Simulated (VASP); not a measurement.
These are PBE GGA, VASP's PBE PAW potentials (set 64) (plane waves; VASP) values and carry that method's errors.

VASP input:

### INCAR
```
SYSTEM = Ga31As31Te
PREC = Normal; ENCUT = 400; LREAL = Auto
LASPH = .TRUE.; ISYM = 0; NELECT = 256.0
EDIFF = 1E-5; NELM = 100; NELMIN = 4
ALGO = Fast; LMAXMIX = 4
ISMEAR = 0; SIGMA = 0.05
GGA = PE
ISPIN = 2; MAGMOM = 63*0.0317; NUPDOWN = 2
IBRION = 2; NSW = 70; ISIF = 2
EDIFFG = -0.03
LWAVE = .TRUE.; LCHARG = .FALSE.; LORBIT = 10
```

### KPOINTS
```
Automatic mesh
0
gamma
 1 1 1
0 0 0
```

POSCAR:
```
Ga31As31Te
1
   11.5222104216     0.0000000000     0.0000000000
    0.0000000000    11.5222104216    -0.0000000000
   -0.0000000000    -0.0000000000    11.5222104216
Ga As Te
31 31 1
Direct
  0.5000000000   0.0000000000   0.0000000000
  0.7500000000   0.2500000000   0.0000000000
  0.7500000000   0.0000000000   0.2500000000
  0.0000000000   0.0000000000   0.0000000000
  0.2500000000   0.2500000000   0.0000000000
  0.5000000000   0.5000000000   0.0000000000
  0.7500000000   0.7500000000   0.0000000000
  0.2500000000   0.0000000000   0.2500000000
  0.7500000000   0.5000000000   0.2500000000
  0.5000000000   0.0000000000   0.5000000000
  0.7500000000   0.2500000000   0.5000000000
  0.7500000000   0.0000000000   0.7500000000
  0.0000000000   0.5000000000   0.0000000000
  0.2500000000   0.7500000000   0.0000000000
  0.0000000000   0.2500000000   0.2500000000
  0.2500000000   0.5000000000   0.2500000000
  0.5000000000   0.7500000000   0.2500000000
  0.0000000000   0.0000000000   0.5000000000
  0.2500000000   0.2500000000   0.5000000000
  0.5000000000   0.5000000000   0.5000000000
  0.7500000000   0.7500000000   0.5000000000
  0.2500000000   0.0000000000   0.7500000000
  0.5000000000   0.2500000000   0.7500000000
  0.7500000000   0.5000000000   0.7500000000
  0.0000000000   0.7500000000   0.2500000000
  0.0000000000   0.5000000000   0.5000000000
  0.2500000000   0.7500000000   0.5000000000
  0.0000000000   0.2500000000   0.7500000000
  0.2500000000   0.5000000000   0.7500000000
  0.5000000000   0.7500000000   0.7500000000
  0.0000000000   0.7500000000   0.7500000000
  0.6260480000   0.1214450000   0.1260630000
  0.8750000000   0.3750000000   0.1250000000
  0.8750000000   0.1250000000   0.3750000000
  0.1250000000   0.1250000000   0.1250000000
  0.3777300000   0.3775350000   0.1240700000
  0.6250000000   0.6250000000   0.1250000000
  0.8750000000   0.8750000000   0.1250000000
  0.3785540000   0.1216630000   0.3719680000
  0.8750000000   0.6250000000   0.3750000000
  0.6250000000   0.1250000000   0.6250000000
  0.8750000000   0.3750000000   0.6250000000
  0.8750000000   0.1250000000   0.8750000000
  0.1250000000   0.6250000000   0.1250000000
  0.3750000000   0.8750000000   0.1250000000
  0.1250000000   0.3750000000   0.3750000000
  0.3750000000   0.6250000000   0.3750000000
  0.6250000000   0.8750000000   0.3750000000
  0.1250000000   0.1250000000   0.6250000000
  0.3750000000   0.3750000000   0.6250000000
  0.6250000000   0.6250000000   0.6250000000
  0.8750000000   0.8750000000   0.6250000000
  0.3750000000   0.1250000000   0.8750000000
  0.6250000000   0.3750000000   0.8750000000
  0.8750000000   0.6250000000   0.8750000000
  0.1250000000   0.8750000000   0.3750000000
  0.1250000000   0.6250000000   0.6250000000
  0.3750000000   0.8750000000   0.6250000000
  0.1250000000   0.3750000000   0.8750000000
  0.3750000000   0.6250000000   0.8750000000
  0.6250000000   0.8750000000   0.8750000000
  0.1250000000   0.8750000000   0.8750000000
  0.6275430000   0.3764600000   0.3769490000
```

POTCAR, in this order: Ga As Te (PBE.64 set). Program: vasp_gam.

Output of the run:

**OUTCAR**
```
 ion  position               nearest neighbor table
   1  0.500  0.000  0.000-  32 2.49  45 2.49  53 2.49  61 2.49
   2  0.750  0.250  0.000-  33 2.49  43 2.49  54 2.49  32 2.52
   3  0.750  0.000  0.250-  32 2.46  34 2.49  38 2.49  48 2.49
   4  0.000  0.000  0.000-  35 2.49  38 2.49  43 2.49  62 2.49
   5  0.250  0.250  0.000-  35 2.49  53 2.49  59 2.49  36 2.52
   6  0.500  0.500  0.000-  36 2.45  37 2.49  54 2.49  60 2.49
   7  0.750  0.750  0.000-  37 2.49  38 2.49  55 2.49  61 2.49
   8  0.250  0.000  0.250-  39 2.48  35 2.49  45 2.49  56 2.49
   9  0.750  0.500  0.250-  63 2.48  37 2.49  40 2.49  33 2.49
  10  0.500  0.000  0.500-  39 2.47  41 2.49  48 2.49  58 2.49
  11  0.750  0.250  0.500-  63 2.47  41 2.49  42 2.49  34 2.49
  12  0.750  0.000  0.750-  41 2.49  43 2.49  52 2.49  61 2.49
  13  0.000  0.500  0.000-  33 2.49  44 2.49  55 2.49  59 2.49
  14  0.250  0.750  0.000-  44 2.49  45 2.49  60 2.49  62 2.49
  15  0.000  0.250  0.250-  33 2.49  34 2.49  35 2.49  46 2.49
  16  0.250  0.500  0.250-  44 2.49  46 2.49  47 2.49  36 2.50
  17  0.500  0.750  0.250-  37 2.49  45 2.49  47 2.49  48 2.49
  18  0.000  0.000  0.500-  34 2.49  49 2.49  52 2.49  56 2.49
  19  0.250  0.250  0.500-  46 2.49  49 2.49  50 2.49  39 2.56
  20  0.500  0.500  0.500-  63 2.49  50 2.49  51 2.49  47 2.49
  21  0.750  0.750  0.500-  40 2.49  48 2.49  51 2.49  52 2.49
  22  0.250  0.000  0.750-  49 2.49  53 2.49  58 2.49  62 2.49
  23  0.500  0.250  0.750-  41 2.49  50 2.49  53 2.49  54 2.49
  24  0.750  0.500  0.750-  42 2.49  51 2.49  54 2.49  55 2.49
...
```

OSZICAR:
```
...
RMM:   6    -0.247585715680E+03   -0.26137E-04   -0.24605E-04   654   0.257E-02    0.223E-02
RMM:   7    -0.247585709488E+03    0.61920E-05   -0.71643E-05   527   0.129E-02
   7 F= -.24758571E+03 E0= -.24756744E+03  d E =-.604400E-01  mag=     2.0000
       N       E                     dE             d eps       ncg     rms          rms(c)
DAV:   1    -0.247585445274E+03    0.27041E-03   -0.35486E-01   708   0.993E-01    0.217E-01
RMM:   2    -0.247587225170E+03   -0.17799E-02   -0.20060E-02   648   0.230E-01    0.933E-02
RMM:   3    -0.247587521149E+03   -0.29598E-03   -0.31116E-03   684   0.933E-02    0.779E-02
RMM:   4    -0.247587522255E+03   -0.11061E-05   -0.39627E-04   651   0.364E-02    0.512E-02
RMM:   5    -0.247587521369E+03    0.88670E-06   -0.12304E-04   631   0.196E-02    0.229E-02
RMM:   6    -0.247587525126E+03   -0.37567E-05   -0.38307E-05   467   0.103E-02
   8 F= -.24758753E+03 E0= -.24757007E+03  d E =-.622556E-01  mag=     2.0000
       N       E                     dE             d eps       ncg     rms          rms(c)
DAV:   1    -0.247604052091E+03   -0.16531E-01   -0.14865E+00   652   0.194E+00    0.371E-01
RMM:   2    -0.247611012921E+03   -0.69608E-02   -0.78580E-02   648   0.426E-01    0.158E-01
RMM:   3    -0.247612395775E+03   -0.13829E-02   -0.12775E-02   674   0.176E-01    0.144E-01
RMM:   4    -0.247612382932E+03    0.12843E-04   -0.15256E-03   653   0.671E-02    0.981E-02
RMM:   5    -0.247612374388E+03    0.85433E-05   -0.51325E-04   650   0.373E-02    0.396E-02
RMM:   6    -0.247612385768E+03   -0.11380E-04   -0.11184E-04   614   0.183E-02    0.170E-02
RMM:   7    -0.247612385080E+03    0.68881E-06   -0.20958E-05   421   0.823E-03
   9 F= -.24761239E+03 E0= -.24759676E+03  d E =-.248600E-01  mag=     2.0000
       N       E                     dE             d eps       ncg     rms          rms(c)
DAV:   1    -0.247612031705E+03    0.35406E-03   -0.22789E+00   672   0.241E+00    0.450E-01
RMM:   2    -0.247622132973E+03   -0.10101E-01   -0.12513E-01   648   0.535E-01    0.196E-01
RMM:   3    -0.247624517901E+03   -0.23849E-02   -0.21465E-02   686   0.224E-01    0.194E-01
RMM:   4    -0.247624457975E+03    0.59926E-04   -0.23422E-03   652   0.831E-02    0.126E-01
RMM:   5    -0.247624460568E+03   -0.25930E-05   -0.11777E-03   649   0.513E-02    0.425E-02
RMM:   6    -0.247624461598E+03   -0.10296E-05   -0.18471E-04   650   0.238E-02    0.233E-02
RMM:   7    -0.247624444515E+03    0.17082E-04   -0.63935E-05   512   0.126E-02    0.933E-03
RMM:   8    -0.247624445405E+03   -0.88960E-06   -0.14583E-05   415   0.594E-03
  10 F= -.24762445E+03 E0= -.24761016E+03  d E =-.369203E-01  mag=     2.0000
       N       E                     dE             d eps       ncg     rms          rms(c)
DAV:   1    -0.247634846232E+03   -0.10402E-01   -0.22201E-01   700   0.881E-01    0.190E-01
RMM:   2    -0.247635991635E+03   -0.11454E-02   -0.17014E-02   648   0.234E-01    0.741E-02
RMM:   3    -0.247636242594E+03   -0.25096E-03   -0.28635E-03   689   0.947E-02    0.460E-02
RMM:   4    -0.247636225771E+03    0.16823E-04   -0.30759E-04   649   0.345E-02    0.216E-02
RMM:   5    -0.247636232809E+03   -0.70380E-05   -0.91193E-05   639   0.174E-02
  11 F= -.24763623E+03 E0= -.24762188E+03  d E =-.117874E-01  mag=     2.0000
       N       E                     dE             d eps       ncg     rms          rms(c)
DAV:   1    -0.247638507431E+03   -0.22817E-02   -0.19090E-01   684   0.818E-01    0.178E-01
RMM:   2    -0.247639505699E+03   -0.99827E-03   -0.14957E-02   648   0.218E-01    0.703E-02
RMM:   3    -0.247639735879E+03   -0.23018E-03   -0.25610E-03   690   0.890E-02    0.437E-02
RMM:   4    -0.247639723021E+03    0.12857E-04   -0.27695E-04   648   0.326E-02    0.199E-02
RMM:   5    -0.247639730198E+03   -0.71764E-05   -0.82277E-05   630   0.166E-02
  12 F= -.24763973E+03 E0= -.24762533E+03  d E =-.152848E-01  mag=     2.0000
       N       E                     dE             d eps       ncg     rms          rms(c)
DAV:   1    -0.247642892514E+03   -0.31695E-02   -0.25357E-01   648   0.897E-01    0.192E-01
RMM:   2    -0.247644224973E+03   -0.13325E-02   -0.16206E-02   648   0.222E-01    0.676E-02
RMM:   3    -0.247644488777E+03   -0.26380E-03   -0.25519E-03   679   0.894E-02    0.583E-02
RMM:   4    -0.247644476396E+03    0.12381E-04   -0.31566E-04   649   0.343E-02    0.314E-02
RMM:   5    -0.247644483541E+03   -0.71445E-05   -0.11230E-04   617   0.184E-02    0.117E-02
RMM:   6    -0.247644483380E+03    0.16088E-06   -0.18849E-05   417   0.810E-03
  13 F= -.24764448E+03 E0= -.24763009E+03  d E =-.475318E-02  mag=     2.0000
       N       E                     dE             d eps       ncg     rms          rms(c)
DAV:   1    -0.247644713225E+03   -0.22968E-03   -0.85314E-02   704   0.521E-01    0.110E-01
RMM:   2    -0.247645176034E+03   -0.46281E-03   -0.55574E-03   648   0.130E-01    0.399E-02
RMM:   3    -0.247645265511E+03   -0.89477E-04   -0.86905E-04   679   0.524E-02    0.345E-02
RMM:   4    -0.247645260634E+03    0.48766E-05   -0.10982E-04   612   0.202E-02    0.178E-02
RMM:   5    -0.247645263039E+03   -0.24043E-05   -0.36537E-05   479   0.106E-02
  14 F= -.24764526E+03 E0= -.24763087E+03  d E =-.553284E-02  mag=     2.0000
       N       E                     dE             d eps       ncg     rms          rms(c)
DAV:   1    -0.247646521947E+03   -0.12613E-02   -0.11356E-01   656   0.563E-01    0.167E-01
RMM:   2    -0.247647037098E+03   -0.51515E-03   -0.64719E-03   648   0.132E-01    0.501E-02
RMM:   3    -0.247647139421E+03   -0.10232E-03   -0.10145E-03   690   0.538E-02    0.448E-02
RMM:   4    -0.247647135693E+03    0.37280E-05   -0.12318E-04   606   0.205E-02    0.254E-02
RMM:   5    -0.247647136909E+03   -0.12160E-05   -0.42592E-05   470   0.114E-02
  15 F= -.24764714E+03 E0= -.24763280E+03  d E =-.187387E-02  mag=     2.0000
       N       E                     dE             d eps       ncg     rms          rms(c)
DAV:   1    -0.247647204128E+03   -0.68435E-04   -0.44889E-02   704   0.354E-01    0.106E-01
RMM:   2    -0.247647410519E+03   -0.20639E-03   -0.26051E-03   648   0.841E-02    0.312E-02
RMM:   3    -0.247647453302E+03   -0.42783E-04   -0.41744E-04   693   0.344E-02    0.274E-02
RMM:   4    -0.247647452222E+03    0.10797E-05   -0.49915E-05   467   0.130E-02
  16 F= -.24764745E+03 E0= -.24763315E+03  d E =-.218918E-02  mag=     2.0000
       N       E                     dE             d eps       ncg     rms          rms(c)
DAV:   1    -0.247648103937E+03   -0.65064E-03   -0.71328E-02   648   0.462E-01    0.101E-01
RMM:   2    -0.247648418563E+03   -0.31463E-03   -0.40236E-03   648   0.106E-01    0.475E-02
RMM:   3    -0.247648492219E+03   -0.73656E-04   -0.69452E-04   697   0.441E-02    0.459E-02
RMM:   4    -0.247648490330E+03    0.18893E-05   -0.89573E-05   547   0.171E-02
  17 F= -.24764849E+03 E0= -.24763423E+03  d E =-.103811E-02  mag=     2.0000
       N       E                     dE             d eps       ncg     rms          rms(c)
DAV:   1    -0.247648526158E+03   -0.33939E-04   -0.20625E-02   724   0.249E-01    0.562E-02
RMM:   2    -0.247648613504E+03   -0.87345E-04   -0.12049E-03   648   0.579E-02    0.273E-02
RMM:   3    -0.247648637886E+03   -0.24383E-04   -0.22616E-04   665   0.247E-02    0.269E-02
RMM:   4    -0.247648637838E+03    0.47648E-07   -0.26615E-05   431   0.946E-03
  18 F= -.24764864E+03 E0= -.24763440E+03  d E =-.118562E-02  mag=     2.0000
       N       E                     dE             d eps       ncg     rms          rms(c)
DAV:   1    -0.247648855556E+03   -0.21767E-03   -0.55015E-02   648   0.420E-01    0.809E-02
RMM:   2    -0.247649088262E+03   -0.23271E-03   -0.31483E-03   648   0.969E-02    0.401E-02
RMM:   3    -0.247649147480E+03   -0.59217E-04   -0.58138E-04   695   0.407E-02    0.361E-02
RMM:   4    -0.247649146540E+03    0.93948E-06   -0.67827E-05   528   0.157E-02
  19 F= -.24764915E+03 E0= -.24763492E+03  d E =-.508702E-03  mag=     2.0000
```

### OUTCAR
```
------------------------ aborting loop because EDIFF is reached ----------------------------------------
  FORCE on cell =-STRESS in cart. coord.  units (eV):
  Direction    XX          YY          ZZ          XY          YZ          ZX
  --------------------------------------------------------------------------------------
  Total       22.9879047     23.1122754     23.1904511      0.4211793      0.0491204      0.1850088
  in kB       24.0770106     24.2072737     24.2891531      0.4411336      0.0514475      0.1937740
  external PRESSURE =      24.1911458 kB  Pullay stress =       0.0000000 kB
  volume of cell :     1529.70
      direct lattice vectors                 reciprocal lattice vectors
    11.522210422  0.000000000  0.000000000     0.086788903  0.000000000  0.000000000
     0.000000000 11.522210422  0.000000000     0.000000000  0.086788903  0.000000000
     0.000000000  0.000000000 11.522210422     0.000000000  0.000000000  0.086788903
  FREE ENERGIE OF THE ION-ELECTRON SYSTEM (eV)
  ---------------------------------------------------
  free  energy   TOTEN  =      -247.6491465401 eV

  energy  without entropy=     -247.6206920186  energy(sigma->0) =     -247.63491928

 total charge

# of ion       s       p       d       tot
------------------------------------------
    1        1.080   1.129   0.123   2.332
    2        1.082   1.124   0.122   2.327
    3        1.082   1.122   0.122   2.326
    4        1.078   1.138   0.125   2.341
    5        1.080   1.128   0.122   2.331
    6        1.082   1.123   0.122   2.327
    7        1.077   1.143   0.125   2.345
    8        1.081   1.127   0.122   2.330
    9        1.079   1.132   0.124   2.335
   10        1.082   1.121   0.122   2.325
   11        1.079   1.132   0.124   2.335
   12        1.077   1.143   0.125   2.345
   13        1.077   1.142   0.125   2.344
   14        1.078   1.139   0.125   2.341
   15        1.082   1.136   0.124   2.343
   16        1.082   1.119   0.121   2.323
   17        1.082   1.136   0.124   2.343
   18        1.077   1.142   0.125   2.344
   19        1.082   1.120   0.121   2.324
   20        1.079   1.132   0.124   2.335
   21        1.079   1.135   0.125   2.339
   22        1.078   1.138   0.125   2.341
   23        1.082   1.136   0.124   2.343
   24        1.079   1.135   0.125   2.339
   25        1.078   1.143   0.127   2.348
   26        1.079   1.134   0.125   2.337
   27        1.077   1.142   0.125   2.344
   28        1.077   1.143   0.127   2.347
   29        1.077   1.142   0.125   2.344
   30        1.077   1.144   0.127   2.348
   31        1.082   1.134   0.123   2.339
   32        1.256   1.505   0.023   2.784
   33        1.213   1.587   0.024   2.824
   34        1.213   1.587   0.024   2.824
   35        1.212   1.587   0.024   2.823
   36        1.257   1.503   0.023   2.783
   37        1.213   1.588   0.024   2.824
   38        1.212   1.585   0.024   2.821
   39        1.258   1.502   0.023   2.783
   40        1.210   1.591   0.024   2.825
   41        1.213   1.588   0.024   2.824
   42        1.210   1.591   0.024   2.826
   43        1.212   1.585   0.024   2.821
   44        1.212   1.585   0.024   2.821
   45        1.212   1.587   0.024   2.823
   46        1.213   1.588   0.024   2.824
   47        1.213   1.587   0.024   2.824
   48        1.213   1.589   0.024   2.825
   49        1.212   1.585   0.024   2.821
   50        1.213   1.587   0.024   2.824
   51        1.210   1.591   0.024   2.826
   52        1.213   1.588   0.024   2.825
   53        1.212   1.587   0.024   2.823
   54        1.213   1.589   0.024   2.825
   55        1.213   1.588   0.024   2.825
   56        1.210   1.591   0.024   2.825
   57        1.213   1.588   0.024   2.825
   58        1.212   1.586   0.024   2.822
   59        1.210   1.591   0.024   2.825
   60        1.212   1.586   0.024   2.822
   61        1.210   1.591   0.024   2.825
   62        1.213   1.587   0.024   2.824
   63        1.379   2.036   0.026   3.441
--------------------------------------------------
tot         72.549  86.160   4.612 163.321

 magnetization (x)

# of ion       s       p       d       tot
------------------------------------------
    1        0.010   0.004   0.003   0.017
    2        0.010   0.008   0.003   0.022
    3        0.011   0.009   0.003   0.022
    4        0.012   0.001   0.001   0.015
    5        0.010   0.004   0.003   0.016
    6        0.010   0.008   0.003   0.021
    7        0.013   0.002   0.001   0.016
    8        0.010   0.004   0.003   0.016
    9        0.013   0.002   0.001   0.016
   10        0.010   0.008   0.003   0.021
   11        0.013   0.002   0.001   0.017
   12        0.013   0.002   0.001   0.016
   13        0.013   0.002   0.001   0.017
   14        0.012   0.001   0.001   0.015
   15        0.024   0.002   0.001   0.027
   16        0.010   0.009   0.003   0.022
   17        0.024   0.002   0.001   0.027
   18        0.013   0.002   0.001   0.017
...
```
(Selected blocks of OUTCAR.)

**CONTCAR**
```
Ga31As31Te
   1.00000000000000
    11.5222104216000005    0.0000000000000000    0.0000000000000000
     0.0000000000000000   11.5222104216000005    0.0000000000000000
     0.0000000000000000    0.0000000000000000   11.5222104216000005
  Ga              As              Te
    31    31     1
Direct
     0.5044788907027650    0.0041674442766317    0.0042259954464943
     0.7452401919266636    0.2440682334151575    0.0037520147365291
     0.7450787062401008    0.0038053110000963    0.2441968186498454
     0.0007883203123021    0.0010427479926550    0.0012355267108051
     0.2544340815294875    0.2546036625855280    0.0043674690993111
     0.4939764103893608    0.4950768271244837    0.0037922915239027
     0.7495023371112725    0.7503400922615591    0.9998169914691600
     0.2546486685865602    0.0045599066529626    0.2549231512914599
     0.7552605072247180    0.5052842239567458    0.2445323684567289
     0.4939401982949839    0.0041943250763449    0.4948132757237924
     0.7553162562839966    0.2447622868242068    0.5053524414489413
     0.7493419801495687    0.9996221746072598    0.7504301848463949
     0.0005248910228564    0.4992793878412085    0.9998818048471517
     0.2511797015310062    0.7506561773799139    0.0011318189308494
     0.0017782857089196    0.2501712691423948    0.2503538551084707
     0.2544516983505519    0.4946844267112639    0.2440071737185258
     0.5004311500831098    0.7515508788865076    0.2503077860913108
     0.0004756995594757    0.9995360958354595    0.4995651278807429
     0.2545511600532531    0.2436673001068713    0.4946240812233461
     0.4947239324264565    0.5051962424463713    0.5053034036410842
     0.7486875366984798    0.7516877933733013    0.4985940117409838
     0.2511419002744665    0.0009299908400347    0.7507174909977914
     0.5004623889803146    0.2501839616704793    0.7516182989777618
     0.7487280590639742    0.4985791413945827    0.7516816683295555
     0.0009895992883495    0.7507612498181581    0.2493003709066071
     0.0018366984252489    0.4984984316614547    0.4984986192180155
     0.2497929438201189    0.7502603311638031    0.4995336265609770
     0.0009620410455149    0.2491104604655946    0.7506445652207263
     0.2498101067471634    0.4991049098307810    0.7503017694874380
     0.4992405792307774    0.7507921644658929    0.7507708790051357
     0.0002446841304597    0.7500810536415877    0.7503290239852569
     0.6151057557520292    0.1336236219805139    0.1334507773796100
     0.8752292847819114    0.3731087922883686    0.1232556949864687
     0.8752017394105569    0.1231971756583681    0.3733628370053351
     0.1264763139325686    0.1250649737932166    0.1251959107744052
     0.3846048987827986    0.3642808467671996    0.1337051538385933
     0.6233407373876871    0.6250983009360768    0.1232007109518035
     0.8748631830429614    0.8749509976505949    0.1247960036562012
     0.3849927911405358    0.1344989628472346    0.3636597516277005
     0.8761882044844477    0.6260939124943310    0.3752095139422066
     0.6233501151576641    0.1232123010079486    0.6250508486495547
     0.8761555895175368    0.3752415317980979    0.6260213469624593
     0.8749148105286823    0.1246604418279960    0.8748913868032500
     0.1252150149697884    0.6246289724250705    0.1248047358014395
     0.3751195046032749    0.8762468282292563    0.1251982824402186
     0.1274106477418914    0.3744618072963914    0.3745293661190554
     0.3734827595418173    0.6250282329607930    0.3733814081603462
     0.6246490583310650    0.8770834948764085    0.3746627093507475
     0.1252551421074234    0.1247191159050174    0.6245811731865373
     0.3733831587789467    0.3730390872752223    0.6249903945603916
     0.6253838736688462    0.6261200020803591    0.6261186000894908
     0.8746382826943098    0.8747190753013766    0.6246779267277480
     0.3751386730582823    0.1250517679806468    0.8762621050117089
     0.6247282086230186    0.3746650365819594    0.8769996784960327
     0.8746833729290506    0.6245195531540092    0.8748970799685613
     0.1251861852277443    0.8750176384382543    0.3742655371145676
     0.1248565792156978    0.6244929963703517    0.6246027722859919
     0.3748715314872438    0.8750137080380699    0.6246717590920342
     0.1250727283145875    0.3741272378572345    0.8750409549775442
     0.3747465617181928    0.6247476042609834    0.8748533777710851
     0.6242976350188646    0.8749668367167975    0.8750749026543260
     0.1253600275311894    0.8752356101669057    0.8753342182917039
     0.6139530253271099    0.3639280325856560    0.3636991760477972
```

The cell is charged, with a uniform compensating background, so its total energy and pressure aren't those of an isolated defect without corrections. The supercell is sampled at Γ alone, which is coarse: total energies, pressure and levels can be off, energies of defects by several tenths of an eV.

The cell is a supercell with a defect, built from GaAs (zinc blende): Te_As-vac_Ga, charge -2. NUPDOWN = 2 holds it in a triplet, which is an excited state: the highest filled spin-up level (2.61 eV) lies above the lowest empty spin-down level (2.57 eV). In this charge state the donor Te and the Ga vacancy together give a closed shell, so the ground state is to be sought with NUPDOWN = 0. The energy and relaxed geometry here belong to the triplet.
